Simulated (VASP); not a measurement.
Data:

```xyz
2
Lattice="0.0000 3.1063 3.0908 3.1063 0.0000 3.0908 3.1063 3.1063 0.0000" Properties=species:S:1:pos:R:3 pbc="T T T"
Pb     0.0000     0.0000     0.0000
Se     3.1063     3.1063     3.0908
```

The numbers are results of PBE GGA, VASP's PBE PAW potentials (set 64) (plane waves; VASP), not measurements. Run with 480 eV cut-off, 8×8×8 Γ-centred mesh, Gaussian smearing of 0.050 eV, potentials Pb_d Se.

Q: Estimate the energy per atom (σ→0).

A: 
```
Property                        Value
---------------------  --------------
energy per atom (σ→0)  -4.099 eV/atom
```

Total energies compare only between runs with the same potentials, cut-off and functional.

The compound is PbSe in the rock salt structure. This cell was strained or had an atom moved on purpose.
